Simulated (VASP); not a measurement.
# TbO2 (Fm-3m) in VASP: single point with r2SCAN

Aim: the single point of TbO2 with r2SCAN.

Everything below comes from runs of VASP 6.6.1. Logs are shortened: lines on timing, memory, paths and dates and some standing lists are left out, and cuts for length are marked.

### 1 The cell of the first run

It takes space group Fm-3m (No. 225, cubic). The conventional cell has a = 5.144 Å, b = 5.144 Å, c = 5.144 Å, α = 90.00°, β = 90.00°, γ = 90.00°. Within 2.9 Å of Tb (site symmetry m-3m) lie 8 O at 2.23 Å. Within 2.9 Å of O (site symmetry -43m) lie 4 Tb at 2.23 Å and 6 O at 2.57 Å.

### 2 Single point, r2SCAN, collinear spin, ferromagnetic start

File POSCAR:

```
TbO2
1.0
    0.0000000000      2.5719596600      2.5719596600
    2.5719596600      0.0000000000      2.5719596600
    2.5719596600      2.5719596600      0.0000000000
Tb O
1 2
Direct
    0.0000000000      0.0000000000      0.0000000000
    0.2500000000      0.2500000000      0.2500000000
    0.7500000000      0.7500000000      0.7500000000
```

File INCAR.step1:

```
PREC = Accurate
ENCUT = 800
ISMEAR = -1
SIGMA = 0.1
LREAL = False
LASPH = True
NELM = 200
ISPIN = 2
MAGMOM = 7 0 0
LMAXMIX = 6
NBANDS = 26
GGA = PE
ALGO = Normal
EDIFF = 1E-5
LWAVE = True
LCHARG = False
GGA_COMPAT = False
```

File INCAR.step2:

```
PREC = Accurate
ENCUT = 800
EDIFF = 1E-6
ISMEAR = -1
SIGMA = 0.1
LREAL = False
LASPH = True
NELM = 200
ALGO = Normal
ISIF = 2
LWAVE = False
LCHARG = True
ISPIN = 2
MAGMOM = 7 0 0
LORBIT = 11
LMAXMIX = 6
METAGGA = R2SCAN
LMIXTAU = True
LELF = True
LVHAR = True
NBANDS = 26
ISTART = 1
GGA_COMPAT = False
```

File KPOINTS:

```
Automatic mesh
0
Gamma
  8 8 8
```

Potentials or basis: VASP PAW PBE potentials, release 64 (Tb, O).

Launch:

```console
cat potpaw_PBE.64/Tb/POTCAR potpaw_PBE.64/O/POTCAR > POTCAR
cp INCAR.step1 INCAR
mpirun -np 1 vasp_std > vasp.out
cp INCAR.step2 INCAR
mpirun -np 1 vasp_std > vasp.out
```

OUTCAR:

```text
PREC = Accurate
   ENCUT = 800
   EDIFF = 1E-6
   ISMEAR = -1
   LREAL = False
   LASPH = True
   NELM = 200
   ISIF = 2
   ISPIN = 2
   LORBIT = 11
   METAGGA = R2SCAN
   ISTART = 1

 ion  position               nearest neighbor table
   1  0.000  0.000  0.000-   3 2.23   3 2.23   3 2.23   2 2.23   3 2.23   2 2.23   2 2.23   2 2.23

   2  0.250  0.250  0.250-   1 2.23   1 2.23   1 2.23   1 2.23
   3  0.750  0.750  0.750-   1 2.23   1 2.23   1 2.23   1 2.23

  LATTYP: Found a face centered cubic cell.
 ALAT       =     5.1439193200

  Lattice vectors:

 A1 = (   0.0000000000,   2.5719596600,   2.5719596600)
 A2 = (   2.5719596600,   0.0000000000,   2.5719596600)
 A3 = (   2.5719596600,   2.5719596600,   0.0000000000)

Analysis of symmetry for initial positions (statically):
=====================================================================
 Subroutine PRICEL returns:
 Original cell was already a primitive cell.

 Routine SETGRP: Setting up the symmetry group for a
 face centered cubic supercell.

 Subroutine GETGRP returns: Found 48 space group operations
 (whereof 48 operations were pure point group operations)
 out of a pool of 48 trial point group operations.

The static configuration has the point symmetry O_h .

Analysis of symmetry for dynamics (positions and initial velocities):
=====================================================================
 Subroutine PRICEL returns:
 Original cell was already a primitive cell.

 Routine SETGRP: Setting up the symmetry group for a
 face centered cubic supercell.

 Subroutine GETGRP returns: Found 48 space group operations
 (whereof 48 operations were pure point group operations)
 out of a pool of 48 trial point group operations.

The dynamic configuration has the point symmetry O_h .

Analysis of structural, dynamic, and magnetic symmetry:
=====================================================================
 Subroutine PRICEL returns:
 Original cell was already a primitive cell.

 Routine SETGRP: Setting up the symmetry group for a
 face centered cubic supercell.

 Subroutine GETGRP returns: Found 48 space group operations
 (whereof 48 operations were pure point group operations)
 out of a pool of 48 trial point group operations.

The overall configuration has the point symmetry O_h .

 Subroutine INISYM returns: Found 48 space group operations
 (whereof 48 operations are pure point group operations),
 and found     1 'primitive' translations

----------------------------------------------------------------------------------------

                                     Primitive cell

  volume of cell :      34.0269

  direct lattice vectors                    reciprocal lattice vectors
     0.000000000  2.571959660  2.571959660    -0.194404293  0.194404293  0.194404293
     2.571959660  0.000000000  2.571959660     0.194404293 -0.194404293  0.194404293
     2.571959660  2.571959660  0.000000000     0.194404293  0.194404293 -0.194404293

  length of vectors
     3.637300233  3.637300233  3.637300233     0.336718113  0.336718113  0.336718113

  position of ions in fractional coordinates (direct lattice)
     0.000000000  0.000000000  0.000000000
     0.250000000  0.250000000  0.250000000
     0.750000000  0.750000000  0.750000000

  ion indices of the primitive-cell ions
   primitive index   ion index
                 1           1
                 2           2
                 3           3

----------------------------------------------------------------------------------------

 KPOINTS: Automatic mesh

Automatic generation of k-mesh.
 Grid dimensions read from file:
 generate k-points for:    8    8    8

 Generating k-lattice:

  Cartesian coordinates                     Fractional coordinates (reciprocal lattice)
    -0.024300537  0.024300537  0.024300537     0.125000000  0.000000000  0.000000000
     0.024300537 -0.024300537  0.024300537     0.000000000  0.125000000  0.000000000
     0.024300537  0.024300537 -0.024300537     0.000000000  0.000000000  0.125000000

  Length of vectors
     0.042089764  0.042089764  0.042089764

  Shift w.r.t. Gamma in fractional coordinates (k-lattice)
     0.000000000  0.000000000  0.000000000

 Subroutine IBZKPT returns following result:
 ===========================================

 Found     29 irreducible k-points:

 Following reciprocal coordinates:
            Coordinates               Weight
  0.000000  0.000000  0.000000      1.000000
  0.125000  0.000000  0.000000      8.000000
  0.250000  0.000000  0.000000      8.000000
  0.375000  0.000000  0.000000      8.000000
  0.500000  0.000000  0.000000      4.000000
  0.125000  0.125000  0.000000      6.000000
[... 16 lines left out ...]
  0.500000  0.250000  0.125000     48.000000
 -0.375000  0.250000  0.125000     24.000000
 [... further k-points ...]
   k-points           NKPTS =     29   k-points in BZ     NKDIM =     29   number of bands    NBANDS=     26
   number of dos      NEDOS =    301   number of ions     NIONS =      3
   total plane-waves  NPLWV =  46656
   dimension x,y,z NGX =    36 NGY =   36 NGZ =   36
   dimension x,y,z NGXF=    72 NGYF=   72 NGZF=   72
   ions per type =               1   2
   NGX,Y,Z   is equivalent  to a cutoff of  16.45, 16.45, 16.45 a.u.
   NGXF,Y,Z  is equivalent  to a cutoff of  32.91, 32.91, 32.91 a.u.
 SYSTEM =  unknown system
   PREC   = accura    normal or accurate (medium, high low for compatibility)
   ISTART =      1    job   : 0-new  1-cont  2-samecut
   ICHARG =      0    charge: 1-file 2-atom 10-const
   ISPIN  =      2    spin polarized calculation?
   LNONCOLLINEAR =      F non collinear calculations
   LSORBIT =      F    spin-orbit coupling
   LASPH  =      T    aspherical Exc in radial PAW
   ENCUT  =  800.0 eV  58.80 Ry    7.67 a.u.   8.39  8.39  8.39*2*pi/ulx,y,z
   NELM   =    200;   NELMIN=  2; NELMDL=  0     # of ELM steps
   EDIFF  = 0.1E-05   stopping-criterion for ELM
   LREAL  =      F    real-space projection
   EDIFFG = 0.1E-04   stopping-criterion for IOM
   NSW    =      0    number of steps for IOM
   IBRION =     -1    ionic relax: 0-MD 1-quasi-New 2-CG
   NFREE  =      0    steps in history (QN), initial steepest desc. (CG)
   ISIF   =      2    stress and relaxation
   ISYM   =      2    0-nonsym 1-usesym 2-fastsym
   POTIM  = 0.5000    time-step for ionic-motion
   TEBEG  =    0.0;   TEEND  =   0.0 temperature during run
   PSTRESS=    0.0 pullay stress
   NELECT =      31.0000    total number of electrons
   NUPDOWN=      -1.0000    fix difference up-down
   EMIN   =  10.00;   EMAX   =-10.00  energy-range for DOS
   EFERMI =   0.00;   METHOD = LEGACY
   ISMEAR =    -1;   SIGMA  =   0.10  broadening in eV -4-tet -1-fermi 0-gaus
   EFERMI_NEDOS =   21; number of points for ismear=-14 and -15
   IALGO  =     38    algorithm
   IMIX   =      4    mixing-type and parameters
     AMIX     =   0.40;   BMIX     =  1.00
     AMIX_MAG =   1.60;   BMIX_MAG =  1.00
  volume/ion in A,a.u.               =      11.34        76.54
  Fermi-wavevector in a.u.,A,eV,Ry     =   1.587040  2.999071 34.268945  2.518696
  Thomas-Fermi vector in A             =   2.686259
   LORBIT       =     11    0 simple, 1 ext, 2 COOP (PROOUT), +10 PAW based schemes
   METAGGA = R2SCAN    functional components
   LHFCALC =     F    Hartree Fock is set to
   AEXX    =    0.0000 exact exchange contribution
   IVDW    =     0    specifies the selected vdW correction
   LEPSILON=     F    determine dielectric tensor
   LRPA    =     F    only Hartree local field effects (RPA)
 spin polarized calculation
  energy-cutoff  :      800.00
  volume of cell :       34.03
 maximum number of plane-waves:      1807
 NGX is ok and might be reduce to    36
   NGX = 17   NGY = 17   NGZ = 17

 number of electron      31.0000001 magnetization       6.9955647

 Free energy of the ion-electron system (eV)
  ---------------------------------------------------
  ext. energy  EPLUGINS =         0.00000000
  ---------------------------------------------------
  free energy    TOTEN  =       -60.96111799 eV

  energy without entropy =      -60.95721665  energy(sigma->0) =      -60.95916732

 E-fermi :   3.1538     XC(G=0): -12.8668

 val. band max:        2.9291892223   @ k =   0.5000   0.5000   0.0000
 cond. band min:       3.6452588546   @ k =   0.5000   0.0000   0.0000
 fundamental gap:      0.7160696323
 Fermi energy:         3.1538188548

 spin component 1

 k-point     1 :       0.0000    0.0000    0.0000
  band No.  band energies     occupation
      1     -44.2321      1.00000
      2     -19.4449      1.00000
      3     -19.4448      1.00000
      4     -19.4448      1.00000
      5     -16.1626      1.00000
      6     -14.1164      1.00000
[... 18 lines left out ...]
     25      15.4507      0.00000
     26      19.2614      0.00000
[... 644 lines left out ...]
      4     -19.6424      1.00000
      5     -14.6517      1.00000
      6     -13.6763      1.00000
[... 18 lines left out ...]
     25      15.2339      0.00000
     26      19.0999      0.00000

 [... further k-points ...]

 spin component 2

 k-point     1 :       0.0000    0.0000    0.0000
  band No.  band energies     occupation
      1     -40.8404      1.00000
      2     -17.1976      1.00000
      3     -17.1976      1.00000
      4     -17.1976      1.00000
      5     -15.5127      1.00000
      6     -13.5011      1.00000
[... 18 lines left out ...]
     25      16.7854      0.00000
     26      19.9043      0.00000
[... 644 lines left out ...]
      4     -17.4606      1.00000
      5     -13.7159      1.00000
      6     -12.5149      1.00000
[... 18 lines left out ...]
     25      16.0320      0.00000
     26      20.2446      0.00000

 [... further k-points ...]
[... 5 lines left out ...]
  --------------------------------------------------------------------------------------
  -------------------------------------------------------------------------------------
  Total        3.8159976      3.8159976      3.8159976     -0.0000000     -0.0000000      0.0000000
  in kB      179.6785429    179.6785429    179.6785429     -0.0000000     -0.0000000      0.0000000
  external PRESSURE =     179.6785429 kB  Pullay stress =       0.0000000 kB

 VOLUME and BASIS-vectors are now :
 -----------------------------------------------------------------------------
  energy-cutoff  :      800.00
  volume of cell :       34.03
      direct lattice vectors                 reciprocal lattice vectors
     0.000000000  2.571959660  2.571959660    -0.194404293  0.194404293  0.194404293
     2.571959660  0.000000000  2.571959660     0.194404293 -0.194404293  0.194404293
     2.571959660  2.571959660  0.000000000     0.194404293  0.194404293 -0.194404293

 POSITION                                       TOTAL-FORCE (eV/Angst)
 -----------------------------------------------------------------------------------
      0.00000      0.00000      0.00000        -0.000000      0.000000     -0.000000
      1.28598      1.28598      1.28598         0.000000      0.000000      0.000000
      3.85794      3.85794      3.85794        -0.000000     -0.000000     -0.000000
 -----------------------------------------------------------------------------------
    total drift:                               -0.000000      0.000000      0.000000

  FREE ENERGIE OF THE ION-ELECTRON SYSTEM (eV)
  ---------------------------------------------------
  free  energy   TOTEN  =       -60.9611179890 eV

  energy  without entropy=      -60.9572166515  energy(sigma->0) =      -60.95916732

 total charge

# of ion       s       p       d       f       tot
--------------------------------------------------
    1        2.059   5.740   0.661   7.659  16.120
    2        1.577   3.532   0.000   0.000   5.108
    3        1.577   3.532   0.000   0.000   5.108
--------------------------------------------------
tot          5.212  12.803   0.661   7.659  26.336

 magnetization (x)

# of ion       s       p       d       f       tot
--------------------------------------------------
    1       -0.013  -0.084   0.023   6.354   6.280
    2        0.006   0.238   0.000   0.000   0.244
    3        0.006   0.238   0.000   0.000   0.244
--------------------------------------------------
tot         -0.001   0.392   0.023   6.354   6.768
```

Run time: 43 min. Hardware: 1 thread of Intel Xeon 8259CL, shared host; peak memory 0.34 GiB.

What came out:

```
Free energy                                           : -60.9611 eV
Pressure                                              : 18.0 GPa
Band gap on the k mesh                                : 0.72 eV (least direct gap 0.85 eV)
Net moment                                            : 7.00 μB per cell
Site moments                                          : Tb +6.28; O +0.24 μB
Valence electrons inside the program's atomic spheres : Tb 16.12; O 5.11
```

Caveat: the magnetic or orbital state may not be the lowest; the cell stands under pressure; semilocal functionals underestimate gaps, and a narrow one can read as zero; the PAW data sets were made with another functional, which shifts forces and pressure a little; spin-orbit coupling is left out, which moves the levels of the heavy elements; semilocal functionals describe open f shells poorly, which spoils levels, moments and volumes. A k mesh can miss the band edges.
